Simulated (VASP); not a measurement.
Output of a VASP run:

### OSZICAR
```
...
DAV:   7    -0.232056844179E+02    0.11338E+00   -0.19287E+00   694   0.118E+01    0.121E+01
DAV:   8    -0.232623628629E+02   -0.56678E-01   -0.10172E+00   719   0.547E+00    0.364E+00
DAV:   9    -0.231696567780E+02    0.92706E-01   -0.26150E-01   835   0.352E+00    0.108E+00
DAV:  10    -0.231677549559E+02    0.19018E-02   -0.58472E-02   692   0.137E+00    0.290E-01
DAV:  11    -0.231676182022E+02    0.13675E-03   -0.91843E-04   693   0.210E-01    0.787E-02
DAV:  12    -0.231676166531E+02    0.15491E-05   -0.16831E-04   750   0.754E-02    0.685E-02
DAV:  13    -0.231676189865E+02   -0.23334E-05   -0.62481E-06   636   0.228E-02    0.493E-03
DAV:  14    -0.231676190606E+02   -0.74136E-07   -0.35248E-07   372   0.670E-03
   1 F= -.64511488E+01 E0= -.64511488E+01  d E =-.645115E+01
       N       E                     dE             d eps       ncg     rms          rms(c)
DAV:   1    -0.342982809139E+02   -0.11131E+02   -0.22968E+02   713   0.117E+02    0.268E+01
DAV:   2    -0.209614931220E+02    0.13337E+02   -0.53258E+01   729   0.528E+01    0.909E+00
DAV:   3    -0.207569094975E+02    0.20458E+00   -0.10808E+00   712   0.609E+00    0.632E+00
DAV:   4    -0.206642835651E+02    0.92626E-01   -0.10346E-01   713   0.363E+00    0.114E+00
DAV:   5    -0.206609631930E+02    0.33204E-02   -0.35895E-02   700   0.135E+00    0.420E-01
DAV:   6    -0.206600523974E+02    0.91080E-03   -0.72680E-03   697   0.522E-01    0.223E-01
DAV:   7    -0.206600910561E+02   -0.38659E-04   -0.43275E-04   691   0.158E-01    0.114E-01
DAV:   8    -0.206601335608E+02   -0.42505E-04   -0.96544E-05   672   0.560E-02    0.326E-02
DAV:   9    -0.206601321147E+02    0.14461E-05   -0.12068E-05   652   0.222E-02    0.386E-03
DAV:  10    -0.206601321943E+02   -0.79596E-07   -0.64386E-07   340   0.583E-03
   2 F= -.60917120E+01 E0= -.60917120E+01  d E =0.359437E+00
       N       E                     dE             d eps       ncg     rms          rms(c)
DAV:   1    -0.279248065901E+02   -0.72647E+01   -0.95455E+01   677   0.797E+01    0.164E+01
DAV:   2    -0.227321215514E+02    0.51927E+01   -0.18401E+01   708   0.307E+01    0.999E+00
DAV:   3    -0.225786242619E+02    0.15350E+00   -0.45333E-01   709   0.581E+00    0.703E+00
DAV:   4    -0.225301293654E+02    0.48495E-01   -0.64393E-02   674   0.179E+00    0.135E+00
DAV:   5    -0.225261636450E+02    0.39657E-02   -0.11054E-02   706   0.102E+00    0.104E-01
DAV:   6    -0.225262471290E+02   -0.83484E-04   -0.72621E-04   673   0.179E-01    0.782E-02
DAV:   7    -0.225262682860E+02   -0.21157E-04   -0.16840E-04   701   0.733E-02    0.278E-02
DAV:   8    -0.225262597011E+02    0.85850E-05   -0.61394E-05   718   0.475E-02    0.169E-02
DAV:   9    -0.225262580679E+02    0.16332E-05   -0.40650E-06   608   0.139E-02    0.557E-03
DAV:  10    -0.225262582284E+02   -0.16056E-06   -0.67543E-07   336   0.497E-03
   3 F= -.65906557E+01 E0= -.65906557E+01  d E =-.139507E+00
       N       E                     dE             d eps       ncg     rms          rms(c)
DAV:   1    -0.225087655909E+02    0.17492E-01   -0.16440E-02   695   0.102E+00    0.208E-01
DAV:   2    -0.225078307158E+02    0.93488E-03   -0.34995E-03   711   0.428E-01    0.103E-01
DAV:   3    -0.225078144042E+02    0.16312E-04   -0.57272E-05   688   0.543E-02    0.701E-02
DAV:   4    -0.225078121041E+02    0.23000E-05   -0.11832E-05   675   0.250E-02    0.400E-03
DAV:   5    -0.225078120976E+02    0.65374E-08   -0.14293E-06   348   0.848E-03
   4 F= -.65907626E+01 E0= -.65907626E+01  d E =-.139614E+00
```

OUTCAR:
```
------------------------ aborting loop because EDIFF is reached ----------------------------------------
  FORCE on cell =-STRESS in cart. coord.  units (eV):
  Direction    XX          YY          ZZ          XY          YZ          ZX
  --------------------------------------------------------------------------------------
  Total       15.8951304     15.8951304     15.8951304     -0.0000000      0.0000000      0.0000000
  in kB      299.5868757    299.5868757    299.5868757     -0.0000000      0.0000000      0.0000000
  external PRESSURE =      -0.4131243 kB  Pullay stress =     300.0000000 kB
  volume of cell :       85.01
      direct lattice vectors                 reciprocal lattice vectors
     4.396940929  0.000000000  0.000000000     0.227430847 -0.000000000 -0.000000000
     0.000000000  4.396940929 -0.000000000    -0.000000000  0.227430847  0.000000000
     0.000000000 -0.000000000  4.396940929    -0.000000000  0.000000000  0.227430847
  FREE ENERGIE OF THE ION-ELECTRON SYSTEM (eV)
  ---------------------------------------------------
  free  energy   TOTEN  =       -22.5078120976 eV

  energy  without entropy=      -22.5078120976  energy(sigma->0) =      -22.50781210
  enthalpy is  TOTEN    =        -6.5907626451 eV   P V=       15.9170494525

 reached required accuracy - stopping structural energy minimisation
```
(Selected blocks of OUTCAR.)

### POSCAR
```
Ag2O
1
    4.4693527799     0.0000000000     0.0000000000
    0.0000000000     4.4693527799     0.0000000000
    0.0000000000     0.0000000000     4.4693527799
Ag O
4 2
Direct
  0.7500000000   0.2500000000   0.7500000000
  0.2500000000   0.7500000000   0.7500000000
  0.7500000000   0.7500000000   0.2500000000
  0.2500000000   0.2500000000   0.2500000000
  0.0000000000   0.0000000000   0.0000000000
  0.5000000000   0.5000000000   0.5000000000
```

**Question.** Write an INCAR and KPOINTS that could have produced this output.

**Answer.** This is not unique; one that fits is the input of the run itself, PBEsol GGA, plane waves, VASP's PBE PAW potentials (set 64).

INCAR:
```
! general
SYSTEM   =  Ag2O
PREC     =  Accurate
ENCUT    =  620
LREAL    =  F
LASPH    =  T   ! aspherical one-centre terms

! electronic loop
EDIFF    =  1E-6   ! SCF stop (eV)
NELM     =  100
ALGO     =  Normal   ! blocked Davidson
LMAXMIX  =  4

! smearing
ISMEAR   =  0   ! Gaussian
SIGMA    =  0.05

! functional
GGA      =  PS

! ions
IBRION   =  2   ! conjugate gradients
NSW      =  40   ! most ionic steps
ISIF     =  3   ! ions, shape and volume
EDIFFG   =  -0.02   ! ionic stop
PSTRESS  =  300   ! kbar

! output
LWAVE    =  F
LCHARG   =  F
```

File KPOINTS:
```
K-points
0
G
5 5 5
```

POTCAR, in this order: Ag O (PBE.64 set). Program: vasp_std.

Energy and stress use the plane-wave basis of the starting cell.

The compound is Ag2O in the cuprite structure. This run relaxes it under an external pressure of 30 GPa. Symmetry was kept, so distortions that lower it aren't found.
